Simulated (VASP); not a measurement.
Computed with PBEsol GGA, VASP's PBE PAW potentials (set 64) (plane waves; VASP 6.6.1).

A VASP calculation is set up with these files.

KPOINTS:
```
Automatic mesh
0
Gamma
12 12 10
0 0 0
```

**POSCAR**
```
AlB2
1
    1.4469884601    -2.5662135472     0.0000000000
    1.5508361319     2.6261700390     0.0000000000
    0.0000000000     0.0000000000     3.2711060966
Al B
1 2
Direct
  0.0000000000   0.0000000000   1.0000000000
  0.3333330000   0.6666670000   0.5000000000
  0.6666670000   0.3333330000   0.5000000000
```

**INCAR**
```
! general
SYSTEM  =  AlB2
PREC    =  Accurate
ENCUT   =  600
LREAL   =  .FALSE.   ! projection in real space or not
LASPH   =  .TRUE.   ! aspherical one-centre terms

! electronic loop
EDIFF   =  1E-7   ! SCF stop (eV)
NELM    =  100   ! most electronic steps
ALGO    =  Normal

! smearing
ISMEAR  =  1   ! Methfessel-Paxton
SIGMA   =  0.1

! functional
GGA     =  PS   ! PBEsol

! ions
IBRION  =  2   ! conjugate gradients
NSW     =  30   ! most ionic steps
ISIF    =  2
EDIFFG  =  -0.01   ! ionic stop

! output
LWAVE   =  .FALSE.
LCHARG  =  .FALSE.
```

POTCAR, in this order: Al B (PBE.64 set). Program: vasp_std.

Output of the run:

OSZICAR:
```
       N       E                     dE             d eps       ncg     rms          rms(c)
DAV:   1     0.926905917248E+01    0.92691E+01   -0.42227E+03  7296   0.987E+02
DAV:   2    -0.194649731473E+02   -0.28734E+02   -0.27545E+02  9968   0.135E+02
DAV:   3    -0.198561925574E+02   -0.39122E+00   -0.38308E+00  9496   0.186E+01
DAV:   4    -0.198572656274E+02   -0.10731E-02   -0.10730E-02 11128   0.841E-01
DAV:   5    -0.198572674218E+02   -0.17945E-05   -0.17942E-05  9928   0.191E-02    0.553E+00
DAV:   6    -0.185463394994E+02    0.13109E+01   -0.28817E+00  8208   0.991E+00    0.257E+00
DAV:   7    -0.183587323909E+02    0.18761E+00   -0.91225E-01  9600   0.562E+00    0.882E-01
DAV:   8    -0.183548746391E+02    0.38578E-02   -0.14202E-02  7896   0.132E+00    0.156E-01
DAV:   9    -0.183546958676E+02    0.17877E-03   -0.10611E-03 10424   0.209E-01    0.594E-02
DAV:  10    -0.183546958307E+02    0.36878E-07   -0.16911E-05  9432   0.417E-02    0.182E-02
DAV:  11    -0.183546957005E+02    0.13019E-06   -0.10842E-06 10432   0.912E-03    0.367E-03
DAV:  12    -0.183546956659E+02    0.34597E-07   -0.31887E-08  6856   0.151E-03
   1 F= -.18354696E+02 E0= -.18354759E+02  d E =-.183547E+02
       N       E                     dE             d eps       ncg     rms          rms(c)
DAV:   1    -0.183554075432E+02   -0.71184E-03   -0.18118E-01  7760   0.375E+00    0.121E-01
DAV:   2    -0.183550359788E+02    0.37156E-03   -0.18090E-03 10448   0.412E-01    0.635E-02
DAV:   3    -0.183548852735E+02    0.15071E-03   -0.61952E-04  9768   0.185E-01    0.545E-03
DAV:   4    -0.183548866446E+02   -0.13711E-05   -0.24295E-05  8704   0.491E-02    0.408E-03
DAV:   5    -0.183548866311E+02    0.13496E-07   -0.25000E-07 10576   0.507E-03
   2 F= -.18354887E+02 E0= -.18354981E+02  d E =-.190965E-03
       N       E                     dE             d eps       ncg     rms          rms(c)
DAV:   1    -0.183556806312E+02   -0.79399E-03   -0.39581E-02  7784   0.175E+00    0.564E-02
DAV:   2    -0.183556010484E+02    0.79583E-04   -0.38849E-04 10392   0.191E-01    0.295E-02
DAV:   3    -0.183555692900E+02    0.31758E-04   -0.13122E-04  9752   0.854E-02    0.261E-03
DAV:   4    -0.183555695768E+02   -0.28681E-06   -0.52699E-06  8696   0.229E-02    0.194E-03
DAV:   5    -0.183555695943E+02   -0.17543E-07   -0.67244E-08  7624   0.259E-03
   3 F= -.18355570E+02 E0= -.18355651E+02  d E =-.873928E-03
       N       E                     dE             d eps       ncg     rms          rms(c)
DAV:   1    -0.183555693167E+02    0.26006E-06   -0.20225E-05  7760   0.397E-02    0.130E-03
DAV:   2    -0.183555692688E+02    0.47937E-07   -0.20322E-07  9752   0.436E-03
   4 F= -.18355569E+02 E0= -.18355651E+02  d E =-.873603E-03
       N       E                     dE             d eps       ncg     rms          rms(c)
DAV:   1    -0.183555731907E+02   -0.38740E-05   -0.60975E-04  7744   0.218E-01    0.709E-03
DAV:   2    -0.183555718724E+02    0.13183E-05   -0.64123E-06 10456   0.245E-02    0.370E-03
DAV:   3    -0.183555713467E+02    0.52574E-06   -0.21418E-06  9880   0.109E-02    0.327E-04
DAV:   4    -0.183555713523E+02   -0.56052E-08   -0.81910E-08  5400   0.289E-03
   5 F= -.18355571E+02 E0= -.18355651E+02  d E =-.208354E-05
```

### OUTCAR
```
------------------------ aborting loop because EDIFF is reached ----------------------------------------
  FORCE on cell =-STRESS in cart. coord.  units (eV):
  Direction    XX          YY          ZZ          XY          YZ          ZX
  --------------------------------------------------------------------------------------
  Total        0.1258311      0.1272204     -0.2215722     -1.5416932      0.0000000      0.0000000
  in kB        7.9219999      8.0094624    -13.9496055    -97.0609807      0.0000000      0.0000000
  external PRESSURE =       0.6606189 kB  Pullay stress =       0.0000000 kB
  volume of cell :       25.45
      direct lattice vectors                 reciprocal lattice vectors
     1.446988460 -2.566213547  0.000000000     0.337562041 -0.199341018  0.000000000
     1.550836132  2.626170039  0.000000000     0.329855367  0.185992670  0.000000000
     0.000000000  0.000000000  3.271106097     0.000000000  0.000000000  0.305706990
 POSITION                                       TOTAL-FORCE (eV/Angst)
 -----------------------------------------------------------------------------------
      0.00000     -0.00000      0.00000         0.000000      0.000000      0.000000
      1.52111      0.89527      1.63555        -0.004826     -0.006633      0.000000
      1.47672     -0.83532      1.63555         0.004826      0.006633      0.000000
 -----------------------------------------------------------------------------------
    total drift:                               -0.000000     -0.000000     -0.000000
  FREE ENERGIE OF THE ION-ELECTRON SYSTEM (eV)
  ---------------------------------------------------
  free  energy   TOTEN  =       -18.3555713523 eV

  energy  without entropy=      -18.3558089076  energy(sigma->0) =      -18.35565054

 reached required accuracy - stopping structural energy minimisation
```
(Selected blocks of OUTCAR.)

CONTCAR:
```
AlB2
   1.00000000000000
     1.4469884601000000   -2.5662135471999998    0.0000000000000000
     1.5508361318999999    2.6261700389999998    0.0000000000000000
     0.0000000000000000    0.0000000000000000    3.2711060966000001
  Al              B
     1     2
Direct
     0.0000000000000000    0.0000000000000000    0.0000000000000000
     0.3350033184596817    0.6682599033106884    0.5000000000000000
     0.6649966815403184    0.3317400966893116    0.5000000000000000
```

The compound is AlB2 in the AlB2 type structure. This cell was strained or had an atom moved on purpose. Symmetry was kept, so distortions that lower it aren't found. The electron count is odd and the run is not spin-polarised, which forces a metal.
